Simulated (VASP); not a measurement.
A convergence study with VASP on Mg2Ge (antifluorite): one setting is varied, all else stays as given below, so the limit is that of these other settings. The cell's lengths are 1 % over those of the tabulated start and one atom is moved, so it is off equilibrium.

```
CELL_PARAMETERS angstrom
      0.00000     3.22695     3.22695
      3.22695     0.00000     3.22695
      3.22695     3.22695     0.00000
ATOMIC_POSITIONS crystal
  Mg 0.25000 0.25000 0.25000
  Mg 0.75000 0.75000 0.75000
  Ge 0.99061 0.00939 0.00939
```

These are PBE GGA, VASP's PBE PAW potentials (set 64) (plane waves; VASP 6.6.1) values and carry that method's errors. The tightest run used: 1000 eV cut-off, 7×7×7 Γ-centred mesh, Gaussian smearing of 0.050 eV, potentials Mg Ge_d.

Gaps are read on the run's mesh, which can miss a band edge.

Question: The settings run are ENCUT = 150; ENCUT = 200; ENCUT = 250; ENCUT = 300; ENCUT = 350; ENCUT = 400; ENCUT = 450; ENCUT = 500; ENCUT = 550; ENCUT = 600; ENCUT = 650; ENCUT = 700; ENCUT = 750; ENCUT = 800; ENCUT = 850; ENCUT = 1000. From which on does the stress (every component) stay within 0.2 GPa of the tightest run?

Answer: From ENCUT = 350 on: it is off by 0.01 there and by no more than 0.2 in any finer run, while ENCUT = 300 is off by 0.51.
```csv
setting,E (eV/atom),pressure (GPa),gap on the mesh (eV),plane waves,difference judged (GPa)
ENCUT = 150,5.7519,-376.68,0.408,295,375.85
ENCUT = 200,-2.1892,-49.07,0.295,444,48.24
ENCUT = 250,-2.7473,-7.44,0.301,612,6.61
ENCUT = 300,-2.7789,-1.35,0.304,821,0.51
ENCUT = 350,-2.7805,-0.84,0.305,1006,0.01
ENCUT = 400,-2.7800,-0.95,0.304,1243,0.11
ENCUT = 450,-2.7798,-0.93,0.304,1468,0.10
ENCUT = 500,-2.7800,-0.86,0.304,1729,0.03
ENCUT = 550,-2.7801,-0.83,0.304,1992,0.00
ENCUT = 600,-2.7801,-0.83,0.304,2258,0.00
ENCUT = 650,-2.7801,-0.84,0.304,2565,0.01
ENCUT = 700,-2.7801,-0.84,0.304,2839,0.01
ENCUT = 750,-2.7801,-0.84,0.304,3147,0.00
ENCUT = 800,-2.7801,-0.83,0.304,3479,0.00
ENCUT = 850,-2.7801,-0.83,0.304,3812,0.00
ENCUT = 1000,-2.7801,-0.83,0.304,4909,0.00
```

Left out are rungs that failed or repeat a setting and relaxations that didn't move; long series are thinned to 24 rows.

The compound is Mg2Ge in the antifluorite structure. The cell was not relaxed at this level, it is distorted from the ideal structure.
